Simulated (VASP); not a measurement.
VASP input:

**INCAR**
```
SYSTEM = InAgTe2
PREC = Accurate
ENCUT = 400
EDIFF = 1E-6
NELM = 100
ALGO = Normal
LREAL = .FALSE.
LASPH = .TRUE.
ISMEAR = 0
SIGMA = 0.05
METAGGA = R2SCAN
LMIXTAU = .TRUE.
LMAXMIX = 4
LWAVE = .FALSE.
LCHARG = .FALSE.
IBRION = 2
ISIF = 3
NSW = 60
EDIFFG = -0.02
```

KPOINTS:
```
Automatic
0
Gamma
5 5 5
```

### POSCAR
```
InAgTe2
1.0
 -3.2495012978   3.2495012978   6.4321073433
  3.2495012978  -3.2495012978   6.4321073433
  3.2495012978   3.2495012978  -6.4321073433
In Ag Te
2 2 4
Cart
  0.0000000000   0.0000000000   6.4321073433
  3.2495012978   0.0000000000   3.2160536717
  0.0000000000   0.0000000000   0.0000000000
  0.0000000000   3.2495012978   3.2160536717
  1.6003659590   1.6247506489   1.6080268358
 -1.6247506489   1.6491353388   4.8240805075
  1.6491353388   1.6247506489   8.0401341791
  4.8742519467   1.6003659590  -1.6080268358
```

POTCAR, in this order: In_d Ag Te (PBE.64 set). Program: vasp_std.

Translate this r2SCAN calculation to the unnamed code.

One equivalent input (not run):
Unnamed-code input:
```yaml
crystal:
  lattice:
    - [-3.2495013, 3.2495013, 6.4321073]
    - [3.2495013, -3.2495013, 6.4321073]
    - [3.2495013, 3.2495013, -6.4321073]
  atoms:
    - { symbol: In, position: [0.5000000, 0.5000000, 0.0000000] }
    - { symbol: In, position: [0.2500000, 0.7500000, 0.5000000] }
    - { symbol: Ag, position: [0.0000000, 0.0000000, 0.0000000] }
    - { symbol: Ag, position: [0.7500000, 0.2500000, 0.5000000] }
    - { symbol: Te, position: [0.3750000, 0.3712479, 0.4962479] }
    - { symbol: Te, position: [0.6287521, 0.1250000, 0.0037521] }
    - { symbol: Te, position: [0.8750000, 0.8787521, 0.5037521] }
    - { symbol: Te, position: [0.1212479, 0.6250000, 0.9962479] }
kpoints:
  mp_grid: { grid: [5, 5, 5] }
hamiltonian:
  xc: r2scan
  pseudopotentials: { kind: paw }
scf:
  occupations: { method: gaussian, width: 0.05 }
  max_iter: 100
relax:
  max_steps: 60
  f_tol: 0.02
  cell: {}
output: { forces: true, stress: true, eigenvalues: true }
```
Limits of the translation: each code has its own PAW files, so the cut-off isn't converted (ENCUT is set for VASP's; basis.ecutwfc is left out, and the unnamed code then takes the one that its files recommend); the unnamed code stops its SCF on the density residual and VASP on the energy change (EDIFF).

The structure comes from a computed database's InAgTe2 entry (I-42d); how it stands against other phases isn't given here. It was relaxed first. The start is the result of an earlier pass.
